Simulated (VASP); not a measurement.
Computed with LDA (Ceperley-Alder, Perdew-Zunger), VASP's LDA PAW potentials (set 64) (plane waves; VASP 6.6.1).

Input for VASP

**POSCAR**
```
GaN
1
    4.5972939081     0.0000000000     0.0000000000
    0.0000000000     3.2518742020     0.0000000000
    0.0000000000     0.0000000000     3.0813875933
Ga N
2 2
Direct
  0.0000000000   0.0000000000   0.0000000000
  0.5000000000   0.5000000000   0.5000000000
  0.2500000000   0.0000000000   0.5000000000
  0.7500000000   0.5000000000   0.0000000000
```

### KPOINTS
```
Automatic mesh
0
Gamma
5 7 7
0 0 0
```

**INCAR**
```
ALGO = Normal
EDIFF = 1E-6
EDIFFG = -0.01
ENCUT = 620
IBRION = 2
ISIF = 3
ISMEAR = 0
LASPH = .TRUE.
LATTICE_CONSTRAINTS = .FALSE. .FALSE. .TRUE.
LCHARG = .FALSE.
LMAXMIX = 4
LREAL = .FALSE.
LWAVE = .FALSE.
NELM = 100
NSW = 30
PREC = Accurate
SIGMA = 0.05
SYSTEM = GaN
```

POTCAR, in this order: Ga_d N (LDA.64 set). Program: vasp_std.

Output

**OSZICAR**
```
       N       E                     dE             d eps       ncg     rms          rms(c)
DAV:   1     0.268123049551E+03    0.26812E+03   -0.20692E+04  2378   0.332E+03
DAV:   2     0.330914390847E+01   -0.26481E+03   -0.25660E+03  2310   0.531E+02
DAV:   3    -0.304985934555E+02   -0.33808E+02   -0.33452E+02  2514   0.154E+02
DAV:   4    -0.317658854611E+02   -0.12673E+01   -0.12643E+01  2788   0.312E+01
DAV:   5    -0.317901554887E+02   -0.24270E-01   -0.24249E-01  2484   0.399E+00    0.106E+01
DAV:   6    -0.277874571687E+02    0.40027E+01   -0.15355E+01  3834   0.585E+01    0.318E+00
DAV:   7    -0.278279463011E+02   -0.40489E-01   -0.14468E+00  2238   0.998E+00    0.253E+00
DAV:   8    -0.277926451916E+02    0.35301E-01   -0.35720E-01  3616   0.738E+00    0.107E+00
DAV:   9    -0.277671901969E+02    0.25455E-01   -0.11669E-01  3610   0.555E+00    0.333E-01
DAV:  10    -0.277683387151E+02   -0.11485E-02   -0.63958E-03  2572   0.865E-01    0.133E-01
DAV:  11    -0.277678286922E+02    0.51002E-03   -0.26557E-03  3450   0.975E-01    0.350E-02
DAV:  12    -0.277678569728E+02   -0.28281E-04   -0.29060E-04  2178   0.122E-01    0.408E-02
DAV:  13    -0.277678722771E+02   -0.15304E-04   -0.17797E-05  3106   0.475E-02    0.603E-02
DAV:  14    -0.277678584602E+02    0.13817E-04   -0.30974E-04  3704   0.223E-01    0.426E-02
DAV:  15    -0.277678598088E+02   -0.13486E-05   -0.21479E-05  2288   0.356E-02    0.439E-02
DAV:  16    -0.277678520719E+02    0.77370E-05   -0.67149E-06  2474   0.325E-02    0.289E-02
DAV:  17    -0.277678465407E+02    0.55312E-05   -0.13237E-05  2886   0.410E-02    0.866E-03
DAV:  18    -0.277678463277E+02    0.21302E-06   -0.46651E-06  2088   0.160E-02
   1 F= -.27767846E+02 E0= -.27767846E+02  d E =-.277678E+02
       N       E                     dE             d eps       ncg     rms          rms(c)
DAV:   1    -0.278872617009E+02   -0.11942E+00   -0.93666E+00  2886   0.382E+01    0.237E+00
DAV:   2    -0.278173503990E+02    0.69911E-01   -0.67319E-01  2894   0.140E+01    0.121E+00
DAV:   3    -0.277773339677E+02    0.40016E-01   -0.83287E-02  3460   0.524E+00    0.273E-01
DAV:   4    -0.277762345644E+02    0.10994E-02   -0.21146E-02  2270   0.136E+00    0.116E-01
DAV:   5    -0.277760897119E+02    0.14485E-03   -0.12065E-03  2736   0.368E-01    0.720E-02
DAV:   6    -0.277760480464E+02    0.41666E-04   -0.84075E-05  3220   0.120E-01    0.118E-02
DAV:   7    -0.277760471065E+02    0.93989E-06   -0.47547E-05  2726   0.742E-02    0.749E-03
DAV:   8    -0.277760463058E+02    0.80063E-06   -0.23151E-06  1868   0.185E-02
   2 F= -.27776046E+02 E0= -.27776046E+02  d E =-.819998E-02
       N       E                     dE             d eps       ncg     rms          rms(c)
DAV:   1    -0.278042024355E+02   -0.28155E-01   -0.16215E+00  2898   0.148E+01    0.101E+00
DAV:   2    -0.277912839559E+02    0.12918E-01   -0.11329E-01  2952   0.577E+00    0.508E-01
DAV:   3    -0.277842957037E+02    0.69883E-02   -0.13502E-02  3294   0.213E+00    0.129E-01
DAV:   4    -0.277840079100E+02    0.28779E-03   -0.34752E-03  2420   0.565E-01    0.338E-02
DAV:   5    -0.277839892961E+02    0.18614E-04   -0.26102E-04  2582   0.186E-01    0.205E-02
DAV:   6    -0.277839847434E+02    0.45527E-05   -0.16789E-05  2918   0.513E-02    0.660E-03
DAV:   7    -0.277839841894E+02    0.55399E-06   -0.72523E-06  2544   0.319E-02
   3 F= -.27783984E+02 E0= -.27783984E+02  d E =-.161379E-01
       N       E                     dE             d eps       ncg     rms          rms(c)
DAV:   1    -0.277839942873E+02   -0.95439E-05   -0.12159E-03  2894   0.408E-01    0.285E-02
DAV:   2    -0.277839833018E+02    0.10986E-04   -0.86774E-05  2892   0.162E-01    0.142E-02
DAV:   3    -0.277839778358E+02    0.54660E-05   -0.10775E-05  3278   0.620E-02    0.358E-03
DAV:   4    -0.277839775950E+02    0.24079E-06   -0.27812E-06  1926   0.164E-02
   4 F= -.27783978E+02 E0= -.27783978E+02  d E =-.161313E-01
       N       E                     dE             d eps       ncg     rms          rms(c)
DAV:   1    -0.277850578599E+02   -0.10800E-02   -0.56368E-02  3006   0.284E+00    0.194E-01
DAV:   2    -0.277845035639E+02    0.55430E-03   -0.29928E-03  3042   0.101E+00    0.958E-02
DAV:   3    -0.277842844204E+02    0.21914E-03   -0.40535E-04  3444   0.412E-01    0.255E-02
DAV:   4    -0.277842706487E+02    0.13772E-04   -0.11815E-04  2390   0.105E-01    0.455E-03
DAV:   5    -0.277842709892E+02   -0.34056E-06   -0.81040E-06  2442   0.349E-02
   5 F= -.27784271E+02 E0= -.27784271E+02  d E =-.293394E-03
       N       E                     dE             d eps       ncg     rms          rms(c)
DAV:   1    -0.277843194829E+02   -0.48834E-04   -0.22318E-03  3022   0.566E-01    0.384E-02
DAV:   2    -0.277842980848E+02    0.21398E-04   -0.11506E-04  3072   0.203E-01    0.192E-02
DAV:   3    -0.277842890385E+02    0.90464E-05   -0.15319E-05  3350   0.831E-02    0.481E-03
DAV:   4    -0.277842885819E+02    0.45652E-06   -0.47780E-06  2162   0.215E-02
   6 F= -.27784289E+02 E0= -.27784289E+02  d E =-.310987E-03
       N       E                     dE             d eps       ncg     rms          rms(c)
DAV:   1    -0.277844104016E+02   -0.12136E-03   -0.90283E-03  3028   0.114E+00    0.779E-02
DAV:   2    -0.277843206645E+02    0.89737E-04   -0.47076E-04  3060   0.403E-01    0.384E-02
DAV:   3    -0.277842852775E+02    0.35387E-04   -0.63597E-05  3428   0.166E-01    0.102E-02
DAV:   4    -0.277842830735E+02    0.22040E-05   -0.19204E-05  2390   0.425E-02    0.178E-03
DAV:   5    -0.277842831152E+02   -0.41683E-07   -0.11632E-06  1206   0.138E-02
   7 F= -.27784283E+02 E0= -.27784283E+02  d E =-.305520E-03
       N       E                     dE             d eps       ncg     rms          rms(c)
DAV:   1    -0.277843508130E+02   -0.67740E-04   -0.41265E-03  3012   0.772E-01    0.526E-02
DAV:   2    -0.277843097071E+02    0.41106E-04   -0.22124E-04  3054   0.275E-01    0.258E-02
DAV:   3    -0.277842938132E+02    0.15894E-04   -0.29631E-05  3456   0.112E-01    0.695E-03
DAV:   4    -0.277842927846E+02    0.10286E-05   -0.88675E-06  2316   0.287E-02    0.123E-03
DAV:   5    -0.277842928023E+02   -0.17733E-07   -0.54909E-07  1086   0.950E-03
   8 F= -.27784293E+02 E0= -.27784293E+02  d E =-.315207E-03
```

**OUTCAR**
```
------------------------ aborting loop because EDIFF is reached ----------------------------------------
  FORCE on cell =-STRESS in cart. coord.  units (eV):
  Direction    XX          YY          ZZ          XY          YZ          ZX
  --------------------------------------------------------------------------------------
  Total       -2.9906513     -4.0824932      0.0222805      0.0000000      0.0000000      0.0000000
  in kB     -103.1559430   -140.8166282      0.7685166      0.0000000      0.0000000      0.0000000
  external PRESSURE =     -81.0680182 kB  Pullay stress =       0.0000000 kB
  volume of cell :       46.45
      direct lattice vectors                 reciprocal lattice vectors
     4.597293908  0.000000000  0.000000000     0.217519267  0.000000000  0.000000000
     0.000000000  3.251874202  0.000000000     0.000000000  0.307514971  0.000000000
     0.000000000  0.000000000  3.107034677     0.000000000  0.000000000  0.321850286
  FREE ENERGIE OF THE ION-ELECTRON SYSTEM (eV)
  ---------------------------------------------------
  free  energy   TOTEN  =       -27.7842928023 eV

  energy  without entropy=      -27.7842928023  energy(sigma->0) =      -27.78429280

 reached required accuracy - stopping structural energy minimisation
```
(Selected blocks of OUTCAR.)

CONTCAR:
```
GaN
   1.00000000000000
     4.5972939081000002    0.0000000000000000    0.0000000000000000
     0.0000000000000000    3.2518742020000002    0.0000000000000000
     0.0000000000000000    0.0000000000000000    3.1070346774795077
  Ga              N
     2     2
Direct
     0.9971798316691058    0.0000000000000000    0.0000000000000000
     0.4971798316691058    0.5000000000000000    0.5000000000000000
     0.2528201683308942    0.0000000000000000    0.5000000000000000
     0.7528201683308942    0.5000000000000000    0.0000000000000000
```

The compound is GaN in the zinc blende structure, a metastable form; wurtzite is the usual one. This cell is a film held at an in-plane strain of +3 % and +3 %. Symmetry was kept, so distortions that lower it aren't found.
